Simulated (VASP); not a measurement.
# CdAu: relaxation of cell and atoms with PBEsol

Crystal: CdAu.

```
Cd Au
1.0
     3.32000    0.00000    0.00000
     0.00000    3.32000    0.00000
     0.00000    0.00000    3.32000
Cd Au
1 1
Direct
  0.00000 0.00000 0.00000
  0.50000 0.50000 0.50000
```

| Quantity | Value |
| --- | --- |
| Program | VASP 6.6.1 |
| Task | relaxation of cell and atoms |
| Functional | PBEsol |
| Potentials or basis | VASP PAW PBE potentials, release 64 (Cd, Au) |
| Cutoff | 600 eV |
| k mesh | 6 × 6 × 6 |
| Occupations | gaussian, width 0.1 eV |
| Spin | no spin polarisation |
| Target pressure | 40 GPa |
| Dipole correction | no |
| Further INCAR settings | ALGO = Normal; EDIFF = 1e-06; IBRION = 2; EDIFFG = -0.01; NSW = 50; ISIF = 3 |

```yaml
Relaxed_volume: 15.05 Å³/atom
Relaxed_cell: a = 3.111 Å, b = 3.111 Å, c = 3.111 Å, α = 90.00°, β = 90.00°, γ = 90.00°
Space_group_after_relaxing_to_0.05_Å: Pm-3m (No. 221)
Energy_change_on_relaxing_the_enthalpy_is_what_falls: +331.9 meV/atom
Ionic_steps: 9
Pressure_after_relaxing: 40.0 GPa
```

Step by step:
| step | energy change (eV) | largest force (eV/Å) | pressure (GPa) | volume (Å³) |
| --- | --- | --- | --- | --- |
| 1 | 0.0000 | 0.0000 | 0.43 | 36.59 |
| 2 | 18.2809 | 0.0000 | 657.29 | 17.50 |
| 3 | 0.0976 | 0.0000 | 11.84 | 33.84 |
| 4 | 0.2609 | 0.0000 | 21.44 | 32.24 |
| 5 | 0.7428 | 0.0000 | 43.32 | 29.79 |
| 6 | 0.6550 | 0.0000 | 39.69 | 30.13 |
| 7 | 0.6853 | 0.0000 | 40.92 | 30.01 |
| 8 | 0.6060 | 0.0000 | 37.59 | 30.33 |
| 9 | 0.6637 | 0.0000 | 39.99 | 30.10 |

Final structure:
```cif
data_structure
_symmetry_space_group_name_H-M 'P 1'
_symmetry_Int_Tables_number 1
_cell_length_a 3.1105
_cell_length_b 3.1105
_cell_length_c 3.1105
_cell_angle_alpha 90.000
_cell_angle_beta 90.000
_cell_angle_gamma 90.000
_cell_volume 30.10
loop_
_atom_site_label
_atom_site_type_symbol
_atom_site_fract_x
_atom_site_fract_y
_atom_site_fract_z
_atom_site_occupancy
Cd1 Cd 0.00000 0.00000 0.00000 1
Au1 Au 0.50000 0.50000 0.50000 1
```

Levels at points of the mesh, in eV from the Fermi level:
| k point | band 7 | band 8 | band 9 | band 10 | band 11 | band 12 | band 13 | band 14 | band 15 |
| --- | --- | --- | --- | --- | --- | --- | --- | --- | --- |
| (0.00, 0.00, 0.00) | -5.95 | -5.95 | -4.18 | -4.18 | -4.18 | 4.91 | 4.91 | 4.91 | 10.62 |
| (0.50, 0.00, 0.00) | -6.74 | -5.73 | -5.73 | -5.71 | -4.65 | -2.98 | 11.76 | 11.88 | 12.47 |
| (0.50, 0.50, 0.00) | -5.50 | -4.30 | -4.30 | -3.76 | -2.72 | -2.72 | 1.08 | 3.55 | 11.76 |
| (0.50, 0.50, 0.50) | -7.33 | -7.33 | -3.70 | -3.70 | 2.64 | 2.85 | 4.19 | 4.19 | 4.19 |

Wall time 2.2 min on 1 thread of Intel Xeon 6975P-C, on a shared host, peak memory 0.18 GiB.

Caveat: the cell is relaxed towards a set pressure, so the enthalpy falls and the energy may rise; the volume moved by over 15 % at a fixed basis, so the end points are rough; the PAW data sets were made with another functional, which shifts forces and pressure a little; spin-orbit coupling is left out, which moves the levels of the heavy elements.
